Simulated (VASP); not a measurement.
The cell holds one InAs (zinc blende) (110) slab, with vacuum along c, ions free to move until forces fall under 0.03 eV/Å, no reconstruction beyond this cell, dipole correction on. Ionisation potential and electron affinity count from the cell's own band edges, surface states included.

Given:

```
InAs
1.0
    6.18972     0.00000     0.00000
    0.00000     4.37679     0.00000
    0.00000     0.00000    28.45146
In As
6 6
Cartesian
  5.85663   0.00000  19.22056
  3.21584   2.18840  17.63794
  0.09611   0.00000  15.26524
  3.19097   2.18840  13.18622
  0.12099   0.00000  10.81352
  2.76177   2.18840   9.23090
  1.65925   0.00000  17.47351
  4.56197   2.18840  19.97453
  1.63192   0.00000  13.07598
  4.72678   2.18840  15.37548
  1.46711   0.00000   8.47693
  4.75411   2.18840  10.97795
```

Computed with PBE GGA, VASP's PBE PAW potentials (set 64) (plane waves; VASP). Numerical set-up: 400 eV cut-off, 4×5×1 Γ-centred mesh, Gaussian smearing of 0.050 eV, potentials In_d As.

Slab and bulk use different k-meshes, so the surface energy is good to a few per cent at best. Unless said otherwise, spin-orbit coupling is left out, though it shifts the bands of the heavy elements here.

**Question.** Predict its surface energy, ionisation potential, electron affinity, band gap (on the k-mesh).

**Answer.** 
```
Property                     Result
------------------------  ---------
surface energy            0.45 J/m²
ionisation potential        4.83 eV
electron affinity           4.36 eV
band gap (on the k-mesh)    0.47 eV
```

The cell is a thin slab with vacuum, built from InAs (zinc blende): (110) face.
